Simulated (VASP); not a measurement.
# TlBiO4 (F-43m) in VASP: reference runs

Reference runs on TlBiO4: the cell as given and a disturbed copy, and energy against volume gives the equilibrium volume and stiffness.

Everything below comes from runs of VASP 6.6.1. Logs are shortened: lines on timing, memory, paths and dates and some standing lists are left out, and cuts for length are marked.

**1. Starting point**

It takes space group F-43m (No. 216, cubic). Conventional cell: a = 6.851 Å, b = 6.851 Å, c = 6.851 Å, α = 90.00°, β = 90.00°, γ = 90.00°. Tl (site symmetry -43m) has 12 O at 2.84 Å and 4 Bi at 2.97 Å as nearest neighbours. Bi (site symmetry -43m) has 12 O at 2.84 Å and 4 Tl at 2.97 Å as nearest neighbours. O (site symmetry 3m) is surrounded by 6 O at 2.42 to 2.43 Å.

The cell was built by a generator and needn't be a form met in nature.

**2. Single point, PBE**

INCAR

```
PREC = Accurate
ENCUT = 520
EDIFF = 1E-7
ISMEAR = -1
SIGMA = 0.05
LREAL = False
LASPH = True
NELM = 100
ALGO = Normal
ISIF = 2
LWAVE = False
LCHARG = True
GGA = PE
LELF = True
LVHAR = True
NBANDS = 35
```

KPOINTS

```
Automatic mesh
0
Gamma
  7 7 7
```

POSCAR

```
TlBiO4
1.0
    0.0000000000      3.4254400000      3.4254400000
    3.4254400000      0.0000000000      3.4254400000
    3.4254400000      3.4254400000      0.0000000000
Tl Bi O
1 1 4
Direct
    0.7500000000      0.7500000000      0.7500000000
    0.0000000000      0.0000000000      0.0000000000
    0.3747700000      0.3747700000      0.3747700000
    0.8756800000      0.3747700000      0.3747700000
    0.3747700000      0.3747700000      0.8756800000
    0.3747700000      0.8756800000      0.3747700000
```

Potentials or basis: VASP PAW PBE potentials, release 64 (Tl_d, Bi_d, O).

Command:

```sh
cat potpaw_PBE.64/Tl_d/POTCAR potpaw_PBE.64/Bi_d/POTCAR potpaw_PBE.64/O/POTCAR > POTCAR
mpirun -np 1 vasp_std > vasp.out
```

OUTCAR:

```text
PREC = Accurate
   ENCUT = 520
   EDIFF = 1E-7
   ISMEAR = -1
   LREAL = False
   LASPH = True
   NELM = 100
   ISIF = 2
   GGA = PE

 ion  position               nearest neighbor table
   1  0.750  0.750  0.750-   5 2.84   6 2.84   4 2.84   5 2.84   4 2.84   6 2.84   3 2.84   3 2.84
                             3 2.84   4 2.84   5 2.84   6 2.84   2 2.97   2 2.97   2 2.97   2 2.97
   2  0.000  0.000  0.000-   4 2.84   5 2.84   6 2.84   3 2.84   3 2.84   3 2.84   4 2.84   4 2.84
                             5 2.84   6 2.84   5 2.84   6 2.84   1 2.97   1 2.97   1 2.97   1 2.97
   3  0.375  0.375  0.375-   2 2.84   2 2.84   2 2.84   1 2.84   1 2.84   1 2.84
   4  0.876  0.375  0.375-   2 2.84   2 2.84   2 2.84   1 2.84   1 2.84   1 2.84
   5  0.375  0.375  0.876-   2 2.84   2 2.84   2 2.84   1 2.84   1 2.84   1 2.84
   6  0.375  0.876  0.375-   2 2.84   2 2.84   2 2.84   1 2.84   1 2.84   1 2.84

  LATTYP: Found a face centered cubic cell.
 ALAT       =     6.8508800000

  Lattice vectors:

 A1 = (   0.0000000000,   3.4254400000,   3.4254400000)
 A2 = (   3.4254400000,   0.0000000000,   3.4254400000)
 A3 = (   3.4254400000,   3.4254400000,   0.0000000000)

Analysis of symmetry for initial positions (statically):
=====================================================================
 Subroutine PRICEL returns:
 Original cell was already a primitive cell.

 Routine SETGRP: Setting up the symmetry group for a
 face centered cubic supercell.

 Subroutine GETGRP returns: Found  6 space group operations
 (whereof  6 operations were pure point group operations)
 out of a pool of 48 trial point group operations.

The static configuration has the point symmetry C_3v.

Analysis of symmetry for dynamics (positions and initial velocities):
=====================================================================
 Subroutine PRICEL returns:
 Original cell was already a primitive cell.

 Routine SETGRP: Setting up the symmetry group for a
 face centered cubic supercell.

 Subroutine GETGRP returns: Found  6 space group operations
 (whereof  6 operations were pure point group operations)
 out of a pool of 48 trial point group operations.

The dynamic configuration has the point symmetry C_3v.

 Subroutine INISYM returns: Found  6 space group operations
 (whereof  6 operations are pure point group operations),
 and found     1 'primitive' translations

----------------------------------------------------------------------------------------

                                     Primitive cell

  volume of cell :      80.3858

  direct lattice vectors                    reciprocal lattice vectors
     0.000000000  3.425440000  3.425440000    -0.145966650  0.145966650  0.145966650
     3.425440000  0.000000000  3.425440000     0.145966650 -0.145966650  0.145966650
     3.425440000  3.425440000  0.000000000     0.145966650  0.145966650 -0.145966650

  length of vectors
     4.844303705  4.844303705  4.844303705     0.252821653  0.252821653  0.252821653

  position of ions in fractional coordinates (direct lattice)
     0.750000000  0.750000000  0.750000000
     0.000000000  0.000000000  0.000000000
     0.374770000  0.374770000  0.374770000
     0.875680000  0.374770000  0.374770000
     0.374770000  0.374770000  0.875680000
     0.374770000  0.875680000  0.374770000

  ion indices of the primitive-cell ions
   primitive index   ion index
                 1           1
                 2           2
                 3           3
                 4           4
                 5           5
                 6           6

----------------------------------------------------------------------------------------

 KPOINTS: Automatic mesh

Automatic generation of k-mesh.
 Grid dimensions read from file:
 generate k-points for:    7    7    7

 Generating k-lattice:

  Cartesian coordinates                     Fractional coordinates (reciprocal lattice)
    -0.020852379  0.020852379  0.020852379     0.142857143  0.000000000  0.000000000
     0.020852379 -0.020852379  0.020852379     0.000000000  0.142857143  0.000000000
     0.020852379  0.020852379 -0.020852379     0.000000000  0.000000000  0.142857143

  Length of vectors
     0.036117379  0.036117379  0.036117379

  Shift w.r.t. Gamma in fractional coordinates (k-lattice)
     0.000000000  0.000000000  0.000000000

 Subroutine IBZKPT returns following result:
 ===========================================

 Found     44 irreducible k-points:

 Following reciprocal coordinates:
            Coordinates               Weight
  0.000000  0.000000  0.000000      1.000000
  0.142857  0.000000  0.000000      6.000000
  0.142857  0.142857  0.142857      2.000000
  0.285714  0.000000  0.000000      6.000000
  0.285714  0.285714  0.285714      2.000000
  0.428571  0.000000  0.000000      6.000000
[... 16 lines left out ...]
  0.285714  0.285714  0.000000      6.000000
  0.428571  0.285714  0.000000     12.000000
 [... further k-points ...]
   k-points           NKPTS =     44   k-points in BZ     NKDIM =     44   number of bands    NBANDS=     35
   number of dos      NEDOS =    301   number of ions     NIONS =      6
   total plane-waves  NPLWV =  46656
   dimension x,y,z NGX =    36 NGY =   36 NGZ =   36
   dimension x,y,z NGXF=    72 NGYF=   72 NGZF=   72
   ions per type =               1   1   4
   NGX,Y,Z   is equivalent  to a cutoff of  12.35, 12.35, 12.35 a.u.
   NGXF,Y,Z  is equivalent  to a cutoff of  24.71, 24.71, 24.71 a.u.
 SYSTEM =  unknown system
   PREC   = accura    normal or accurate (medium, high low for compatibility)
   ISTART =      0    job   : 0-new  1-cont  2-samecut
   ICHARG =      2    charge: 1-file 2-atom 10-const
   ISPIN  =      1    spin polarized calculation?
   LNONCOLLINEAR =      F non collinear calculations
   LSORBIT =      F    spin-orbit coupling
   LASPH  =      T    aspherical Exc in radial PAW
   ENCUT  =  520.0 eV  38.22 Ry    6.18 a.u.   9.01  9.01  9.01*2*pi/ulx,y,z
   NELM   =    100;   NELMIN=  2; NELMDL= -5     # of ELM steps
   EDIFF  = 0.1E-06   stopping-criterion for ELM
   LREAL  =      F    real-space projection
   EDIFFG = 0.1E-05   stopping-criterion for IOM
   NSW    =      0    number of steps for IOM
   IBRION =     -1    ionic relax: 0-MD 1-quasi-New 2-CG
   NFREE  =      0    steps in history (QN), initial steepest desc. (CG)
   ISIF   =      2    stress and relaxation
   ISYM   =      2    0-nonsym 1-usesym 2-fastsym
   POTIM  = 0.5000    time-step for ionic-motion
   TEBEG  =    0.0;   TEEND  =   0.0 temperature during run
   PSTRESS=    0.0 pullay stress
   NELECT =      52.0000    total number of electrons
   NUPDOWN=      -1.0000    fix difference up-down
   EMIN   =  10.00;   EMAX   =-10.00  energy-range for DOS
   EFERMI =   0.00;   METHOD = LEGACY
   ISMEAR =    -1;   SIGMA  =   0.05  broadening in eV -4-tet -1-fermi 0-gaus
   EFERMI_NEDOS =   21; number of points for ismear=-14 and -15
   IALGO  =     38    algorithm
   IMIX   =      4    mixing-type and parameters
     AMIX     =   0.40;   BMIX     =  1.00
     AMIX_MAG =   1.60;   BMIX_MAG =  1.00
  volume/ion in A,a.u.               =      13.40        90.41
  Fermi-wavevector in a.u.,A,eV,Ry     =   1.415847  2.675562 27.274538  2.004622
  Thomas-Fermi vector in A             =   2.537243
   LORBIT       =      0    0 simple, 1 ext, 2 COOP (PROOUT), +10 PAW based schemes
   GGA     = PE    functional components
   LHFCALC =     F    Hartree Fock is set to
   AEXX    =    0.0000 exact exchange contribution
   IVDW    =     0    specifies the selected vdW correction
   LEPSILON=     F    determine dielectric tensor
   LRPA    =     F    only Hartree local field effects (RPA)
 non-spin polarized calculation
  energy-cutoff  :      520.00
  volume of cell :       80.39
 maximum number of plane-waves:      2185
   NGX = 17   NGY = 17   NGZ = 17

 number of electron      52.0000014 magnetization

 Free energy of the ion-electron system (eV)
  ---------------------------------------------------
  ext. energy  EPLUGINS =         0.00000000
  ---------------------------------------------------
  free energy    TOTEN  =       -21.46545661 eV

  energy without entropy =      -21.43622171  energy(sigma->0) =      -21.45083916

 E-fermi :   6.2183     XC(G=0): -11.4880

 val. band max:        6.1697780461   @ k =   0.2857   0.2857  -0.4286
 cond. band min:       6.2422094234   @ k =  -0.1429   0.1429   0.0000
 fundamental gap:      0.0724313773
 Fermi energy:         6.2183346645

 k-point     1 :       0.0000    0.0000    0.0000
  band No.  band energies     occupation
      1     -17.4890      2.00000
      2     -17.4890      2.00000
      3     -17.4890      2.00000
      4     -17.4462      2.00000
      5     -17.4462      2.00000
      6     -12.4046      2.00000
[... 27 lines left out ...]
     34      13.9793      0.00000
     35      20.1148      0.00000

 k-point     2 :       0.1429    0.0000    0.0000
  band No.  band energies     occupation
      1     -17.4895      2.00000
      2     -17.4884      2.00000
      3     -17.4884      2.00000
      4     -17.4465      2.00000
      5     -17.4465      2.00000
      6     -12.3088      2.00000
[... 27 lines left out ...]
     34      13.9313      0.00000
     35      19.7852      0.00000

 k-point     3 :       0.1429    0.1429    0.1429
  band No.  band energies     occupation
      1     -17.4895      2.00000
      2     -17.4884      2.00000
      3     -17.4884      2.00000
      4     -17.4465      2.00000
      5     -17.4465      2.00000
      6     -12.3088      2.00000
[... 27 lines left out ...]
     34      13.9313      0.00000
     35      19.7852      0.00000

 k-point     4 :       0.2857    0.0000    0.0000
  band No.  band energies     occupation
      1     -17.4905      2.00000
      2     -17.4868      2.00000
      3     -17.4868      2.00000
      4     -17.4472      2.00000
      5     -17.4472      2.00000
      6     -12.0476      2.00000
[... 27 lines left out ...]
     34      13.8396      0.00000
     35      19.2858      0.00000

 k-point     5 :       0.2857    0.2857    0.2857
  band No.  band energies     occupation
      1     -17.4905      2.00000
      2     -17.4868      2.00000
      3     -17.4868      2.00000
      4     -17.4472      2.00000
      5     -17.4472      2.00000
      6     -12.0476      2.00000
[... 638 lines left out ...]
 k-point    22 :       0.1429    0.1429    0.2857
  band No.  band energies     occupation
      1     -17.4902      2.00000
      2     -17.4877      2.00000
      3     -17.4870      2.00000
      4     -17.4478      2.00000
      5     -17.4463      2.00000
      6     -12.1567      2.00000
[... 27 lines left out ...]
     34      13.9813      0.00000
     35      19.1359      0.00000

 k-point    23 :       0.2857    0.2857    0.0000
  band No.  band energies     occupation
      1     -17.4936      2.00000
      2     -17.4845      2.00000
      3     -17.4845      2.00000
      4     -17.4525      2.00000
      5     -17.4437      2.00000
      6     -11.9207      2.00000
[... 27 lines left out ...]
     34      13.7198      0.00000
     35      18.3674      0.00000

 k-point    24 :       0.4286    0.2857    0.0000
  band No.  band energies     occupation
      1     -17.4940      2.00000
      2     -17.4838      2.00000
      3     -17.4832      2.00000
      4     -17.4540      2.00000
      5     -17.4437      2.00000
      6     -11.6450      2.00000
[... 27 lines left out ...]
     34      14.0872      0.00000
     35      18.6996      0.00000

 [... further k-points ...]

------------------------ aborting loop because EDIFF is reached ----------------------------------------

  FORCE on cell =-STRESS in cart. coord.  units (eV):
  Direction    XX          YY          ZZ          XY          YZ          ZX
  --------------------------------------------------------------------------------------
  -------------------------------------------------------------------------------------
  Total       -0.0402199     -0.0402199     -0.0402199      0.0000239      0.0000239      0.0000239
  in kB       -0.8016276     -0.8016276     -0.8016276      0.0004766      0.0004766      0.0004766
  external PRESSURE =      -0.8016276 kB  Pullay stress =       0.0000000 kB

 VOLUME and BASIS-vectors are now :
 -----------------------------------------------------------------------------
  energy-cutoff  :      520.00
  volume of cell :       80.39
      direct lattice vectors                 reciprocal lattice vectors
     0.000000000  3.425440000  3.425440000    -0.145966650  0.145966650  0.145966650
     3.425440000  0.000000000  3.425440000     0.145966650 -0.145966650  0.145966650
     3.425440000  3.425440000  0.000000000     0.145966650  0.145966650 -0.145966650

 POSITION                                       TOTAL-FORCE (eV/Angst)
 -----------------------------------------------------------------------------------
      5.13816      5.13816      5.13816        -0.000013     -0.000013     -0.000013
      0.00000      0.00000      0.00000         0.000094      0.000094      0.000094
      2.56750      2.56750      2.56750        -0.005355     -0.005355     -0.005355
      2.56750      4.28334      4.28334        -0.005377      0.005326      0.005326
      4.28334      4.28334      2.56750         0.005326      0.005326     -0.005377
      4.28334      2.56750      4.28334         0.005326     -0.005377      0.005326
 -----------------------------------------------------------------------------------
    total drift:                                0.000001      0.000001      0.000001

  FREE ENERGIE OF THE ION-ELECTRON SYSTEM (eV)
  ---------------------------------------------------
  free  energy   TOTEN  =       -21.4654566140 eV

  energy  without entropy=      -21.4362217086  energy(sigma->0) =      -21.45083916
```

It took 1.7 min on 1 thread of AMD EPYC 9R45 (Zen 5), shared host; peak memory 0.24 GiB.

Results:

| Quantity | Value |
| --- | --- |
| Free energy | -21.4655 eV |
| Pressure | -0.1 GPa |
| Largest force | 0.009 eV/Å |
| Band gap on the k mesh | none (metal or under the smearing width) |

Forces on the atoms (eV/Å):
```
Tl   0.000  0.000  0.000
Bi   0.000  0.000  0.000
O   -0.005 -0.005 -0.005
O   -0.005  0.005  0.005
O    0.005  0.005 -0.005
O    0.005 -0.005  0.005
```

Caveat: spin-orbit coupling is left out, which moves the levels of the heavy elements.

[end of part 1 of 2]
